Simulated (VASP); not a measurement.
Computed with PBE GGA, VASP's PBE PAW potentials (set 64) (plane waves; VASP).

VASP ran on this input.

KPOINTS:
```
Automatic
0
Gamma
6 8 1
0 0 0
```

INCAR:
```
# general
SYSTEM  = PdIn(110) slab
PREC    = Normal
ENCUT   = 400   # plane-wave cut-off (eV)
LREAL   = .FALSE.
LASPH   = .TRUE.   # aspherical one-centre terms

# electronic loop
EDIFF   = 1E-5   # SCF stop (eV)
NELM    = 100   # most electronic steps
NELMIN  = 4
ALGO    = Normal   # blocked Davidson
LMAXMIX = 4   # l cut-off of mixed one-centre charges

# smearing
ISMEAR  = 1
SIGMA   = 0.1

# functional
GGA     = PE   # PBE

# ions
IBRION  = 2   # conjugate gradients
NSW     = 50
ISIF    = 2   # forces and stress, cell fixed
EDIFFG  = -0.03

# output
LWAVE   = .TRUE.
LCHARG  = .FALSE.

# other
LDIPOL  = .TRUE.
IDIPOL  = 3
DIPOL   = 0.5 0.5 0.5
```

**POSCAR**
```
PdIn(110) slab
1
    4.6802896205     0.0000000000     0.0000000000
    0.0000000000     3.3094645845     0.0000000000
    0.0000000000     0.0000000000    24.6350311694
In Pd
4 4
Direct
  0.7500000000   0.5000000000   0.3575110000
  0.2500000000   0.5000000000   0.4525040000
  0.7500000000   0.5000000000   0.5474960000
  0.2500000000   0.5000000000   0.6424890000
  0.2500000000   0.0000000000   0.3575110000
  0.7500000000   0.0000000000   0.4525040000
  0.2500000000   0.0000000000   0.5474960000
  0.7500000000   0.0000000000   0.6424890000
```

POTCAR, in this order: In_d Pd (PBE.64 set). Program: vasp_std.

Output

OSZICAR:
```
       N       E                     dE             d eps       ncg     rms          rms(c)
DAV:   1     0.802661117329E+03    0.80266E+03   -0.37032E+04  2327   0.140E+03
DAV:   2     0.574833253419E+02   -0.74518E+03   -0.72179E+03  2379   0.396E+02
DAV:   3    -0.302114601459E+02   -0.87695E+02   -0.84819E+02  2519   0.173E+02
DAV:   4    -0.341271589288E+02   -0.39157E+01   -0.38777E+01  2649   0.383E+01
DAV:   5    -0.343328240522E+02   -0.20567E+00   -0.20562E+00  3296   0.756E+00    0.109E+01
DAV:   6    -0.336067557057E+02    0.72607E+00   -0.14908E+00  2910   0.984E+00    0.529E+00
DAV:   7    -0.335095088990E+02    0.97247E-01   -0.78546E-01  2865   0.109E+01    0.227E+00
DAV:   8    -0.334554331377E+02    0.54076E-01   -0.36715E-01  2748   0.580E+00    0.902E-01
DAV:   9    -0.334479803525E+02    0.74528E-02   -0.44944E-02  2733   0.210E+00    0.819E-01
DAV:  10    -0.334463884818E+02    0.15919E-02   -0.78611E-03  2615   0.677E-01    0.540E-01
DAV:  11    -0.334445227596E+02    0.18657E-02   -0.24382E-03  2868   0.308E-01    0.140E-01
DAV:  12    -0.334441425889E+02    0.38017E-03   -0.54714E-04  2816   0.170E-01    0.513E-02
DAV:  13    -0.334440917699E+02    0.50819E-04   -0.40233E-04  2577   0.141E-01    0.499E-02
DAV:  14    -0.334441270677E+02   -0.35298E-04   -0.10288E-04  2649   0.102E-01    0.200E-02
DAV:  15    -0.334444453305E+02   -0.31826E-03   -0.47875E-05  1932   0.366E-02    0.193E-02
DAV:  16    -0.334446532215E+02   -0.20789E-03   -0.54536E-05  1847   0.279E-02    0.588E-03
DAV:  17    -0.334447676526E+02   -0.11443E-03   -0.12478E-05  1462   0.176E-02    0.444E-03
DAV:  18    -0.334448209209E+02   -0.53268E-04   -0.66337E-06  1487   0.147E-02    0.218E-03
DAV:  19    -0.334448424607E+02   -0.21540E-04   -0.17441E-06  1490   0.738E-03    0.127E-03
DAV:  20    -0.334448562140E+02   -0.13753E-04   -0.12479E-06  1447   0.593E-03    0.948E-04
DAV:  21    -0.334448719425E+02   -0.15728E-04   -0.56874E-07  1327   0.399E-03    0.751E-04
DAV:  22    -0.334448871593E+02   -0.15217E-04   -0.92076E-07  1439   0.387E-03    0.416E-04
DAV:  23    -0.334448916986E+02   -0.45393E-05   -0.24921E-07  1331   0.255E-03
   1 F= -.33444892E+02 E0= -.33442061E+02  d E =-.334449E+02
       N       E                     dE             d eps       ncg     rms          rms(c)
DAV:   1    -0.334639315375E+02   -0.19044E-01   -0.21959E+01  2228   0.181E+01    0.103E+00
DAV:   2    -0.335191001611E+02   -0.55169E-01   -0.59736E-01  3405   0.516E+00    0.467E-01
DAV:   3    -0.335178355053E+02    0.12647E-02   -0.12195E-02  2684   0.122E+00    0.334E-01
DAV:   4    -0.335174950690E+02    0.34044E-03   -0.20173E-03  2781   0.444E-01    0.282E-01
DAV:   5    -0.335171725269E+02    0.32254E-03   -0.10048E-03  2722   0.245E-01    0.149E-01
DAV:   6    -0.335171405168E+02    0.32010E-04   -0.27334E-04  3035   0.101E-01    0.435E-02
DAV:   7    -0.335171437429E+02   -0.32260E-05   -0.19821E-05  1564   0.382E-02
   2 F= -.33517144E+02 E0= -.33514789E+02  d E =-.722520E-01
       N       E                     dE             d eps       ncg     rms          rms(c)
DAV:   1    -0.331683700582E+02    0.34877E+00   -0.20291E+02  2480   0.584E+01    0.284E+00
DAV:   2    -0.336280742589E+02   -0.45970E+00   -0.48817E+00  3338   0.134E+01    0.120E+00
DAV:   3    -0.336205884202E+02    0.74858E-02   -0.10910E-01  2856   0.286E+00    0.951E-01
DAV:   4    -0.336179532390E+02    0.26352E-02   -0.17016E-02  2748   0.139E+00    0.782E-01
DAV:   5    -0.336157306379E+02    0.22226E-02   -0.63479E-03  2670   0.539E-01    0.472E-01
DAV:   6    -0.336150156447E+02    0.71499E-03   -0.36477E-03  2928   0.307E-01    0.804E-02
DAV:   7    -0.336150378098E+02   -0.22165E-04   -0.27547E-04  2786   0.133E-01    0.424E-02
DAV:   8    -0.336150326317E+02    0.51781E-05   -0.48406E-05  2020   0.569E-02
   3 F= -.33615033E+02 E0= -.33613065E+02  d E =-.170141E+00
       N       E                     dE             d eps       ncg     rms          rms(c)
DAV:   1    -0.336051327464E+02    0.99051E-02   -0.85052E+00  2277   0.114E+01    0.760E-01
DAV:   2    -0.336267497775E+02   -0.21617E-01   -0.24601E-01  3356   0.334E+00    0.288E-01
DAV:   3    -0.336263912984E+02    0.35848E-03   -0.33479E-03  2892   0.473E-01    0.211E-01
DAV:   4    -0.336263063446E+02    0.84954E-04   -0.35161E-04  3008   0.179E-01    0.180E-01
DAV:   5    -0.336262518862E+02    0.54458E-04   -0.31857E-04  2822   0.163E-01    0.106E-01
DAV:   6    -0.336262261082E+02    0.25778E-04   -0.15830E-04  2907   0.137E-01    0.271E-02
DAV:   7    -0.336262292545E+02   -0.31463E-05   -0.37678E-05  1912   0.502E-02
   4 F= -.33626229E+02 E0= -.33624237E+02  d E =-.111966E-01
       N       E                     dE             d eps       ncg     rms          rms(c)
DAV:   1    -0.336240008802E+02    0.22252E-02   -0.15834E+00  2291   0.489E+00    0.285E-01
DAV:   2    -0.336273822655E+02   -0.33814E-02   -0.37800E-02  3327   0.124E+00    0.975E-02
DAV:   3    -0.336273677307E+02    0.14535E-04   -0.56228E-04  3038   0.167E-01    0.804E-02
DAV:   4    -0.336273579594E+02    0.97713E-05   -0.37044E-05  2004   0.592E-02
   5 F= -.33627358E+02 E0= -.33625364E+02  d E =-.123253E-01
```

OUTCAR:
```
------------------------ aborting loop because EDIFF is reached ----------------------------------------
  FORCE on cell =-STRESS in cart. coord.  units (eV):
  Direction    XX          YY          ZZ          XY          YZ          ZX
  --------------------------------------------------------------------------------------
  Total       -6.0556040     -4.5590568     -0.0131150      0.0000000      0.0000000     -0.0000000
  in kB      -25.4263762    -19.1426475     -0.0550675      0.0000000      0.0000000     -0.0000000
  external PRESSURE =     -14.8746971 kB  Pullay stress =       0.0000000 kB
  volume of cell :      381.58
      direct lattice vectors                 reciprocal lattice vectors
     4.680289620  0.000000000  0.000000000     0.213661991  0.000000000  0.000000000
     0.000000000  3.309464585  0.000000000     0.000000000  0.302163681  0.000000000
     0.000000000  0.000000000 24.635031169     0.000000000  0.000000000  0.040592601
 POSITION                                       TOTAL-FORCE (eV/Angst)
 -----------------------------------------------------------------------------------
      3.51022      1.65473      8.68206         0.000000     -0.000000     -0.020322
      1.17007      1.65473     11.11427         0.000000     -0.000000     -0.026249
      3.51022      1.65473     13.52076         0.000000     -0.000000      0.026249
      1.17007      1.65473     15.95297        -0.000000     -0.000000      0.020322
      1.17007      0.00000      8.92007         0.000000     -0.000000      0.014406
      3.51022      0.00000     11.23649         0.000000      0.000000      0.003220
      1.17007      0.00000     13.39854         0.000000      0.000000     -0.003220
      3.51022      0.00000     15.71496        -0.000000     -0.000000     -0.014406
 -----------------------------------------------------------------------------------
    total drift:                                0.000000      0.000000     -0.000000
  FREE ENERGIE OF THE ION-ELECTRON SYSTEM (eV)
  ---------------------------------------------------
  free  energy   TOTEN  =       -33.6273579594 eV

  energy  without entropy=      -33.6213766470  energy(sigma->0) =      -33.62536419

 reached required accuracy - stopping structural energy minimisation
```
(Selected blocks of OUTCAR.)

CONTCAR:
```
PdIn(110) slab
   1.00000000000000
     4.6802896205000000    0.0000000000000000    0.0000000000000000
     0.0000000000000000    3.3094645845000001    0.0000000000000000
     0.0000000000000000    0.0000000000000000   24.6350311694000013
  In              Pd
     4     4
Direct
     0.7500000000000000    0.5000000000000000    0.3524272763271911
     0.2500000000000000    0.5000000000000000    0.4511571778745546
     0.7500000000000000    0.5000000000000000    0.5488428221254453
     0.2500000000000000    0.5000000000000000    0.6475727236728089
     0.2500000000000000    0.0000000000000000    0.3620890371796406
     0.7500000000000000    0.0000000000000000    0.4561182081897928
     0.2500000000000000    0.0000000000000000    0.5438817918102072
     0.7500000000000000    0.0000000000000000    0.6379109628203593
```

The cell is a thin slab with vacuum, built from PdIn (CsCl type): (110) face.
